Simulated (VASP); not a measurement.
Method: PBE GGA, VASP's PBE PAW potentials (set 64) (plane waves; VASP).

VASP input:

KPOINTS:
```
Automatic
0
G
 11 11 6
```

### INCAR
```
! general
SYSTEM  = HfS2
PREC    = Accurate
ENCUT   = 500
LREAL   = .False.
LASPH   = .True.

! electronic loop
EDIFF   = 1E-6
NELM    = 100
ALGO    = Normal
LMAXMIX = 6

! smearing
ISMEAR  = 1
SIGMA   = 0.1

! functional
GGA     = PE

! ions
IBRION  = 2
NSW     = 40
ISIF    = 3
EDIFFG  = -0.02
PSTRESS = 300

! output
LWAVE   = .False.
LCHARG  = .False.
```

POSCAR:
```
HfS2
1.0
  1.6561481243  -2.8685299064   0.0000000000
  1.6561481243   2.8685299064   0.0000000000
  0.0000000000   0.0000000000   5.1030345778
Hf S
1 2
direct
  0.0000000000   1.0000000000   0.0000000000
  0.3333330000   0.6666670000   0.2957888669
  0.6666670000   0.3333330000   0.7042111331
```

POTCAR, in this order: Hf_pv S (PBE.64 set). Program: vasp_std.

Without a dispersion term in the relaxation, distances and binding between the weakly bound layers, chains or molecules are unreliable, and so is what depends on them. Unless said otherwise, spin-orbit coupling is left out, though it shifts the bands of the heavy elements here.

Problem. Estimate the energy per atom (σ→0), band gap (on the k-mesh).

Solution. 
- energy per atom (σ→0) = -7.182 eV/atom
- band gap (on the k-mesh) = none (metal, semimetal or under 0.01 eV)

### OSZICAR
```
...
DAV:   7    -0.216089425229E+02    0.37556E-01   -0.16560E+00  3304   0.831E+00    0.375E+00
DAV:   8    -0.215509265871E+02    0.58016E-01   -0.31471E-01  3157   0.378E+00    0.225E+00
DAV:   9    -0.215451218099E+02    0.58048E-02   -0.40080E-02  3360   0.122E+00    0.606E-01
DAV:  10    -0.215451871786E+02   -0.65369E-04   -0.23675E-03  3262   0.340E-01    0.254E-01
DAV:  11    -0.215451974250E+02   -0.10246E-04   -0.36961E-04  3416   0.125E-01    0.851E-02
DAV:  12    -0.215451908935E+02    0.65314E-05   -0.60517E-05  3381   0.548E-02    0.165E-02
DAV:  13    -0.215451918619E+02   -0.96835E-06   -0.32984E-06  3325   0.140E-02
   1 F= -.12466407E+02 E0= -.12466433E+02  d E =-.124664E+02
```

The compound is HfS2 in the 1T layered structure. It was relaxed first under an external pressure of 30 GPa. F and E0 in the last line of OSZICAR include the pressure-volume term, which the energy per atom leaves out.
